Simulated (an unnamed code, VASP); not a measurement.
# RuPt28 (S9(221) boundary in fcc Pt with Ru (substitutional)) in two plane-wave programs, part 2 of 3

Wanted: the spread between two codes on one cell, functional and k mesh. Of the first pair: The structure shown is the start of the unnamed-code relaxation below; VASP solves that cell, so the two are compared at the walk's first step.

VASP 6.6.1 and the unnamed code.

So far: The structure; the unnamed code: relaxation, PBE.

**3. VASP: single point, PBE, start cell, pair 1**

Level of this step: PBE; plane waves and PAW (Pt, Ru_pv) (VASP).

The same cell, functional, mesh and smearing now go to VASP, with its own data sets.

Lines of VASP's logs that name or quote its potential files are left out.

File INCAR:

```
SYSTEM = RuPt28
PREC = Accurate
ENCUT = 400
EDIFF = 1E-06
NELM = 120
ISMEAR = -1
SIGMA = 0.1
LREAL = .FALSE.
ALGO = Normal
GGA = PE
NBANDS = 172
LASPH = .TRUE.
LORBIT = 11
LWAVE = .FALSE.
LCHARG = .FALSE.
ISIF = 2
GGA_COMPAT = .FALSE.
KPAR = 4
```

File POSCAR:

```
RuPt28
1.0
    2.7731313745      0.0000000000      0.0000000000
    0.0000000000      8.3193941234      0.0000000000
    0.0000000000      0.0000000000     29.9553666657
Pt Ru
28 1
Direct
    0.5000000000      0.3888888965      0.1669149991
    0.0000000000      0.6666666968      0.1887352294
    0.5000000000      0.9444444972      0.2105554931
    0.0000000000      0.2222221922      0.2323757234
    0.5000000000      0.4999999926      0.2541959538
    0.0000000000      0.7777777930      0.2760162175
    0.5000000000      0.0555556082      0.2978364478
    0.0000000000      0.3333332883      0.3196566781
    0.5000000000      0.6111110887      0.3414769418
    0.0000000000      0.8888888891      0.3632971721
    0.5000000000      0.1666667043      0.3851174025
    0.0000000000      0.4444443844      0.4069376662
    0.5000000000      0.7222221848      0.4287578965
    0.0000000000      0.4444443844      0.4942186208
    0.5000000000      0.1666667043      0.5160388512
    0.0000000000      0.8888888891      0.5378591149
    0.5000000000      0.6111110887      0.5596793452
    0.0000000000      0.3333332883      0.5814995755
    0.5000000000      0.0555556082      0.6033198392
    0.0000000000      0.7777777930      0.6251400695
    0.5000000000      0.4999999926      0.6469602998
    0.0000000000      0.2222221922      0.6687805635
    0.5000000000      0.9444444972      0.6906007939
    0.0000000000      0.6666666968      0.7124210242
    0.5000000000      0.3888888965      0.7342412879
    0.0000000000      0.1111110961      0.7560615182
    0.5000000000      0.8333332809      0.7778817485
    0.0000000000      0.5555556007      0.7997020122
    0.0000000000      0.0000000000      0.4505781268
```

File KPOINTS:

```
Automatic mesh
0
Gamma
8 3 1
0 0 0
```

PAW data sets: Pt and Ru_pv (PBE family, release 64).

The run is started by

```console
> mpirun -np 4 vasp_std
```

Numbers of over 12 decimals in the logs are rounded to 6 here.

Log:

```text
[banner, memory and clock lines left out]
running    4 mpi-ranks, on    1 nodes
 distrk:  each k-point on    1 cores,    4 groups
 distr:  one band on    1 cores,    1 groups

 POSCAR found type information on POSCAR PtRu
 POSCAR found :  2 types and      29 ions
|                                                                             |
|               ----> ADVICE to this user running VASP <----                  |
|                                                                             |
|     You have a (more or less) 'large supercell' and for larger cells it     |
|     might be more efficient to use real-space projection operators.         |
|     Therefore, try LREAL= Auto in the INCAR file.                           |
|     Mind: For very accurate calculation, you might also keep the            |
|     reciprocal projection scheme (i.e. LREAL=.FALSE.).                      |
|                                                                             |

 LDA part: xc-table for (Slater+PW92), standard interpolation
 POSCAR, INCAR and KPOINTS ok, starting setup
 FFT: planning ... GRIDC
 FFT: planning ... GRID_SOFT
 FFT: planning ... GRID
 WAVECAR not read
 entering main loop
       N       E                     dE             d eps       ncg     rms          rms(c)
DAV:   1     0.174382111430E+04    0.17438E+04   -0.12749E+05  3600   0.128E+03
DAV:   2    -0.811843123429E+02   -0.18250E+04   -0.17295E+04  3824   0.306E+02
DAV:   3    -0.180120333461E+03   -0.98936E+02   -0.88958E+02  4360   0.602E+01
DAV:   4    -0.185153472036E+03   -0.50331E+01   -0.47685E+01  4584   0.122E+01
DAV:   5    -0.185358297560E+03   -0.20483E+00   -0.19638E+00  4680   0.226E+00    0.606E+01
DAV:   6    -0.188916245565E+03   -0.35579E+01   -0.48586E+01  4020   0.266E+01    0.555E+01
DAV:   7    -0.309570760600E+03   -0.12065E+03   -0.37976E+02  5912   0.927E+01    0.934E+01
DAV:   8    -0.306793164377E+03    0.27776E+01   -0.55627E+02  5780   0.761E+01    0.878E+01
DAV:   9    -0.264798658652E+03    0.41995E+02   -0.49781E+02  5880   0.735E+01    0.752E+01
DAV:  10    -0.217573685033E+03    0.47225E+02   -0.37191E+02  5800   0.588E+01    0.535E+01
DAV:  11    -0.207137602184E+03    0.10436E+02   -0.16465E+02  4644   0.400E+01    0.448E+01
DAV:  12    -0.185237418073E+03    0.21900E+02   -0.47414E+01  4384   0.271E+01    0.266E+01
DAV:  13    -0.183315646010E+03    0.19218E+01   -0.24669E+01  4516   0.249E+01    0.301E+01
DAV:  14    -0.175914292679E+03    0.74014E+01   -0.21040E+01  4312   0.169E+01    0.163E+01
[...]
DAV:  43    -0.173743816871E+03   -0.24610E-04   -0.15760E-06  2080   0.440E-03    0.291E-02
DAV:  44    -0.173743858720E+03   -0.41849E-04   -0.16972E-05  2164   0.910E-03    0.751E-03
DAV:  45    -0.173743900144E+03   -0.41424E-04   -0.75061E-06  2368   0.657E-03    0.120E-02
DAV:  46    -0.173743908752E+03   -0.86083E-05   -0.55173E-07  2096   0.266E-03    0.104E-02
DAV:  47    -0.173743918205E+03   -0.94533E-05   -0.14818E-06  2072   0.275E-03    0.475E-03
DAV:  48    -0.173743925165E+03   -0.69599E-05   -0.48822E-07  2016   0.211E-03    0.481E-03
DAV:  49    -0.173743927701E+03   -0.25363E-05   -0.24196E-07  1956   0.133E-03    0.485E-03
DAV:  50    -0.173743928317E+03   -0.61519E-06   -0.19544E-07  1844   0.991E-04
   1 F= -.17374393E+03 E0= -.17292787E+03  d E =-.163212E+01
```

From OUTCAR (step 3):

```text
ion  position               nearest neighbor table
   1  0.500  0.389  0.167-   5 2.77   2 2.77   2 2.77   4 2.77   4 2.77
   2  0.000  0.667  0.189-   1 2.77   1 2.77   5 2.77   5 2.77   3 2.77   3 2.77   6 2.77
   3  0.500  0.944  0.211-   4 2.77   4 2.77   7 2.77   6 2.77   6 2.77   2 2.77   2 2.77
   4  0.000  0.222  0.232-   3 2.77   3 2.77   8 2.77   7 2.77   7 2.77   5 2.77   5 2.77   1 2.77
                             1 2.77
   5  0.500  0.500  0.254-   1 2.77   4 2.77   4 2.77   8 2.77   8 2.77   2 2.77   2 2.77   6 2.77
                             6 2.77   9 2.77
   6  0.000  0.778  0.276-  10 2.77   9 2.77   9 2.77   3 2.77   3 2.77   7 2.77   7 2.77   5 2.77
                             5 2.77   2 2.77
   7  0.500  0.056  0.298-   8 2.77   8 2.77  11 2.77   4 2.77   4 2.77   3 2.77   6 2.77   6 2.77
                            10 2.77  10 2.77
   8  0.000  0.333  0.320-   7 2.77   7 2.77   4 2.77  11 2.77  11 2.77   5 2.77   5 2.77   9 2.77
                             9 2.77  12 2.77
   9  0.500  0.611  0.341-  13 2.77  10 2.77  10 2.77   6 2.77   6 2.77  12 2.77  12 2.77   8 2.77
                             8 2.77   5 2.77
  10  0.000  0.889  0.363-   6 2.77  29 2.77   9 2.77   9 2.77  13 2.77  13 2.77  11 2.77  11 2.77
                             7 2.77   7 2.77
  11  0.500  0.167  0.385-  12 2.77  12 2.77   7 2.77   8 2.77   8 2.77  29 2.77  29 2.77  10 2.77
                            10 2.77
  12  0.000  0.444  0.407-  14 2.61  11 2.77  11 2.77  13 2.77  13 2.77   9 2.77   9 2.77   8 2.77

  LATTYP: Found a simple orthorhombic cell.
 ALAT       =     2.7731313745
 B/A-ratio  =     3.0000000000
 C/A-ratio  =    10.8020005619

 Subroutine GETGRP returns: Found  2 space group operations
 (whereof  2 operations were pure point group operations)

The static configuration has the point symmetry C_1h.

 Found     10 irreducible k-points:

   k-points           NKPTS =     10   k-points in BZ     NKDIM =     10   number of bands    NBANDS=    172

   dimension x,y,z NGX =    18 NGY =   54 NGZ =  196
   dimension x,y,z NGXF=    36 NGYF=  108 NGZF=  392

   ENCUT  =  400.0 eV  29.40 Ry    5.42 a.u.   4.52 13.57 48.85*2*pi/ulx,y,z

   NELECT =     294.0000    total number of electrons

 k-points in reciprocal lattice and weights: Automatic mesh
   0.00000000  0.00000000  0.00000000       0.042
   0.12500000  0.00000000  0.00000000       0.083
   0.25000000  0.00000000  0.00000000       0.083
   0.37500000  0.00000000  0.00000000       0.083
   0.50000000  0.00000000  0.00000000       0.042
   0.00000000  0.33333333  0.00000000       0.083
   0.12500000  0.33333333  0.00000000       0.167
   0.25000000  0.33333333  0.00000000       0.167
   0.37500000  0.33333333  0.00000000       0.167
   0.50000000  0.33333333  0.00000000       0.083

 average (electrostatic) potential at core
       1 -68.2541       2 -68.6082       3 -68.6593       4 -69.0246       5 -69.0651
       6 -69.0487       7 -69.1212       8 -69.0979       9 -69.1606      10 -69.1452
      11 -69.1458      12 -68.9704      13 -68.8493      14 -68.7115      15 -69.1604
      16 -68.8889      17 -69.0208      18 -69.1063      19 -69.0825      20 -69.1535
      21 -69.0677      22 -69.1272      23 -69.0713      24 -69.0419      25 -69.0296
      26 -68.6361      27 -68.6455      28 -68.2412      29 -74.8465

 E-fermi :   5.0551

 k-point     1 :       0.0000    0.0000    0.0000
  band No.  band energies     occupation
    ...
    153       4.9840      1.34130
    154       5.0272      1.13841
    155       5.0485      1.03268
    156       5.1257      0.66065
    157       5.1425      0.58877
    158       5.1880      0.41870
    159       5.2052      0.36452
    160       5.3138      0.13994
    161       5.3186      0.13380
    162       5.4597      0.03437
    ...

 k-point     2 :       0.1250    0.0000    0.0000
  band No.  band energies     occupation
    ...
    151       5.0017      1.26065
    152       5.0162      1.19184
    153       5.0280      1.13439
    154       5.0428      1.06131
    155       5.0807      0.87233
    156       5.2189      0.32530
    157       5.2277      0.30223
    158       5.2373      0.27833
    159       5.2872      0.17883
    160       5.3888      0.06865
    ...

 k-point     3 :       0.2500    0.0000    0.0000
  band No.  band energies     occupation
    ...
    145       4.9480      1.48942
    146       4.9816      1.35181
    147       5.0247      1.15066
    148       5.1120      0.72283
    149       5.1412      0.59394
    150       5.1692      0.48419
    151       5.1992      0.38258
    152       5.2109      0.34785
    153       5.2347      0.28470
    154       5.2817      0.18799
    ...

  Total       -1.8709055     -2.5176987      9.7115921      0.0000000      0.0531226      0.0000000
  in kB       -4.3373617     -5.8368370     22.5145997      0.0000000      0.1231553      0.0000000
  external PRESSURE =       4.1134670 kB  Pullay stress =       0.0000000 kB

  energy-cutoff  :      400.00
  volume of cell :      691.09
      direct lattice vectors                 reciprocal lattice vectors
     2.773131375  0.000000000  0.000000000     0.360603183  0.000000000  0.000000000
     0.000000000  8.319394123  0.000000000     0.000000000  0.120201061  0.000000000
     0.000000000  0.000000000 29.955366666     0.000000000  0.000000000  0.033383000

 POSITION                                       TOTAL-FORCE (eV/Angst)
 -----------------------------------------------------------------------------------
      1.38657      3.23532      5.00000         0.000000      0.378698      0.486789
      0.00000      5.54626      5.65363         0.000000      0.291300     -0.582240
      1.38657      7.85721      6.30727         0.000000     -0.205513     -0.552504
      0.00000      1.84875      6.96090         0.000000     -0.519750     -1.039647
      1.38657      4.15970      7.61453         0.000000     -0.099992      0.138152
      0.00000      6.47064      8.26817         0.000000     -0.076406      0.210497
      1.38657      0.46219      8.92180         0.000000      0.017973     -0.111426
      0.00000      2.77313      9.57543         0.000000      0.037359      0.171122
      1.38657      5.08407     10.22907         0.000000      0.045076     -0.295864
      0.00000      7.39502     10.88270         0.000000      0.311408      0.412628
      1.38657      1.38657     11.53633         0.000000     -0.072465      1.370976
      0.00000      3.69751     12.18997         0.000000     -0.364861      0.498358
      1.38657      6.00845     12.84360         0.000000      0.242190      1.138260
      0.00000      3.69751     14.80450         0.000000      0.346068     -0.334632
      1.38657      1.38657     15.45813         0.000000     -0.421735     -1.245969
      0.00000      7.39502     16.11177         0.000000     -0.295996     -1.170514
      1.38657      5.08407     16.76540         0.000000      0.540127     -0.777430
      0.00000      2.77313     17.41903         0.000000      0.162363     -0.087575
      1.38657      0.46219     18.07267         0.000000      0.055961      0.322849
      0.00000      6.47064     18.72630         0.000000     -0.070011      0.005237
      1.38657      4.15970     19.37993         0.000000      0.021582      0.091850
      0.00000      1.84875     20.03357         0.000000      0.069927     -0.038177
      1.38657      7.85721     20.68720         0.000000     -0.016850     -0.262403
      0.00000      5.54626     21.34083         0.000000     -0.133065     -0.071717
      1.38657      3.23532     21.99447         0.000000     -0.533927      0.985987
      0.00000      0.92438     22.64810         0.000000     -0.175600      0.638564
      1.38657      6.93283     23.30173         0.000000      0.263680      0.488275
      0.00000      4.62189     23.95537         0.000000      0.326781     -0.407599
      0.00000      0.00000     13.49723         0.000000     -0.124321      0.018154
 -----------------------------------------------------------------------------------
    total drift:                                0.000000     -0.000095      0.000175

  FREE ENERGIE OF THE ION-ELECTRON SYSTEM (eV)
  ---------------------------------------------------
  free  energy   TOTEN  =      -173.7439283166 eV

  energy  without entropy=     -172.1118132433  energy(sigma->0) =     -172.92787078

 total charge
# of ion       s       p       d       tot
------------------------------------------
    1        0.618   0.353   8.058   9.029
    2        0.632   0.469   8.012   9.112
    3        0.631   0.476   8.012   9.120
    4        0.642   0.576   8.002   9.219
    5        0.631   0.601   8.042   9.274
    6        0.633   0.601   8.047   9.281
    7        0.636   0.610   8.038   9.285
    8        0.642   0.610   8.046   9.298
    9        0.638   0.613   8.030   9.281
   10        0.643   0.612   8.034   9.288
   11        0.656   0.588   7.989   9.233
   12        0.656   0.564   8.005   9.225
   13        0.626   0.502   7.998   9.127
   14        0.631   0.481   8.005   9.117
   15        0.656   0.585   7.982   9.223
   16        0.637   0.531   8.013   9.181
   17        0.640   0.578   8.010   9.227
   18        0.645   0.611   8.045   9.300
   19        0.636   0.609   8.045   9.290
   20        0.642   0.614   8.033   9.289
   21        0.636   0.608   8.049   9.293
   22        0.639   0.611   8.035   9.285
   23        0.632   0.603   8.042   9.278
   24        0.630   0.599   8.046   9.276
   25        0.641   0.578   7.998   9.217
   26        0.634   0.475   8.013   9.122
   27        0.632   0.469   8.008   9.110
   28        0.619   0.354   8.056   9.029
   29        0.327   6.200   5.838  12.364
--------------------------------------------------
tot         18.160  21.681 230.531 270.372

[... 3 further parts left out ...]
```

**4. Differences**

Known differences besides the potentials themselves: the data sets hold 520 valence electrons in the unnamed code (on its PAW soft_1 files) and 294 in VASP; the cutoff is 420 eV in the unnamed code and 400 eV in VASP. Total energies have different zeros and are not compared.

Forces on 10 of the 29 atoms, those with the largest forces and the largest differences (eV/Å; atoms numbered as in POSCAR):

```csv
atom,"unnamed code x, y, z","VASP x, y, z"
Pt2,"0.000, 0.299, -0.603","0.000, 0.291, -0.582"
Pt3,"0.000, -0.206, -0.575","0.000, -0.206, -0.553"
Pt4,"0.000, -0.525, -1.053","0.000, -0.520, -1.040"
Pt11,"0.000, -0.073, 1.389","0.000, -0.072, 1.371"
Pt13,"0.000, 0.246, 1.157","0.000, 0.242, 1.138"
Pt15,"0.000, -0.426, -1.259","0.000, -0.422, -1.246"
Pt16,"0.000, -0.304, -1.186","0.000, -0.296, -1.171"
Pt17,"0.000, 0.546, -0.789","0.000, 0.540, -0.777"
Pt25,"0.000, -0.538, 0.999","0.000, -0.534, 0.986"
Pt26,"0.000, -0.174, 0.662","0.000, -0.176, 0.639"
```

The forces differ by 7.2 meV/Å r.m.s., which is 1.8 % of the r.m.s. force of 0.393 eV/Å (both taken over all components).

**5. The unnamed code: relaxation, PBE**

This run makes the geometry at which the two programs are then compared.

The structure compared here is the end of the unnamed-code relaxation.

This is the run of step 2 again, met here at its other cell.

(Part 2 of 3 ends here.)

[Lines on the potential files, build, host, timing and source positions are cut from VASP's logs without a mark.]

[Logs are printed without paths, hosts, clocks, repeated set-up lines and the standing remarks that a program may print on its own settings, such as how far it seeks lower states.]

[Hosts, paths, dates, database ids (printed as entryN), source tags and the programs' standing remarks are cut or masked in the printed files.]

[VASP runs that did not converge can be left out without a line of their own.]
